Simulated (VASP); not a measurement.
A cell of CoPt (L1_0) near equilibrium:

```yaml
crystal:
  lattice:
    - [2.65824, 0.00000, 0.00000]
    - [0.00000, 2.65824, 0.00000]
    - [0.00000, 0.00000, 3.65404]
  atoms:
    - { symbol: Co, position: [0.00000, 0.00000, 0.00000], spin: 1.8 }
    - { symbol: Pt, position: [0.50000, 0.50000, 0.50000], spin: 0.4 }
```

Level of theory: PBEsol GGA, VASP's PBE PAW potentials (set 64) (plane waves; VASP).

| run | ΔE (meV/atom) | σxx | σyy | σzz | largest shear component, with its sign (GPa) | largest force (eV/Å) | moment (μB) |
|---|---|---|---|---|---|---|---|
| as it is | 0.0 | 0.22 | 0.22 | -0.05 | 0.00 | 0.000 | 2.22 |
| after one change | 1.1 | -3.05 | -1.23 | -2.70 | 0.00 | 0.000 | 2.23 |
Stress is in GPa, positive when the cell is compressed.

**Question.** Which change was made?
A. biaxial strain of +0.5 % in the xz plane
B. biaxial strain of -2.0 % in the xz plane
C. uniaxial strain of -1.5 % along z
D. isotropic strain of +1.0 %

**Answer.** A, biaxial strain of +0.5 % in the xz plane

The compound is CoPt in the L1_0 structure. The spin order is the one that the start imposed; others were not tried in this run.
